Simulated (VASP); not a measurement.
Computed with revTPSS meta-GGA, VASP's PBE PAW potentials (set 64) (plane waves; VASP 6.6.1).

VASP input:

### INCAR
```
SYSTEM = PdIn
PREC = Accurate
ENCUT = 520
EDIFF = 1E-6
NELM = 100
ALGO = Normal
LREAL = .FALSE.
LASPH = .TRUE.
ISMEAR = 1
SIGMA = 0.1
METAGGA = RTPSS
LMIXTAU = .TRUE.
LMAXMIX = 4
LWAVE = .FALSE.
LCHARG = .FALSE.
IBRION = 2
ISIF = 3
NSW = 60
EDIFFG = -0.01
```

KPOINTS:
```
K-points
0
Gamma
 10 10 10
0 0 0
```

POSCAR:
```
PdIn
1
    3.2500000000     0.0000000000     0.0000000000
    0.0000000000     3.2500000000     0.0000000000
    0.0000000000     0.0000000000     3.2500000000
In Pd
1 1
Direct
  0.5000000000   0.5000000000   0.5000000000
  0.0000000000   0.0000000000   0.0000000000
```

POTCAR, in this order: In_d Pd (PBE.64 set). Program: vasp_std.

Unless said otherwise, spin-orbit coupling is left out, though it shifts the bands of the heavy elements here.

Problem. Estimate the energy per atom (σ→0), volume per atom, band gap (on the k-mesh).

Solution. 
The energy per atom (σ→0) is 11.562 eV/atom, the band gap (on the k-mesh) is none (metal, semimetal or under 0.01 eV) and the volume per atom comes out as 17.14 Å^3/atom. VASP counts the energy from the reference atoms of the PBE potentials, so under revTPSS its positive sign doesn't mean that the crystal is unbound.

### OSZICAR
```
...
DAV:   1     0.231219939638E+02   -0.54942E-03   -0.11533E-02  1806   0.193E+00    0.155E-01
DAV:   2     0.231224472888E+02    0.45333E-03   -0.20297E-03  1736   0.622E-01    0.527E-02
DAV:   3     0.231224905779E+02    0.43289E-04   -0.16940E-04  2214   0.248E-01    0.228E-02
DAV:   4     0.231225057625E+02    0.15185E-04   -0.33109E-05  2452   0.103E-01    0.127E-02
DAV:   5     0.231225093882E+02    0.36257E-05   -0.16136E-06   956   0.194E-02    0.624E-03
DAV:   6     0.231225136598E+02    0.42716E-05   -0.14133E-06  1636   0.145E-02    0.155E-03
DAV:   7     0.231225129667E+02   -0.69311E-06   -0.54679E-07   938   0.101E-02
   3 F= 0.23122513E+02 E0= 0.23123141E+02  d E =-.238157E-04
```

The compound is PdIn in the CsCl type structure. This run relaxes it. Symmetry was kept, so distortions that lower it aren't found. The electron count is odd and the run is not spin-polarised, which forces a metal.
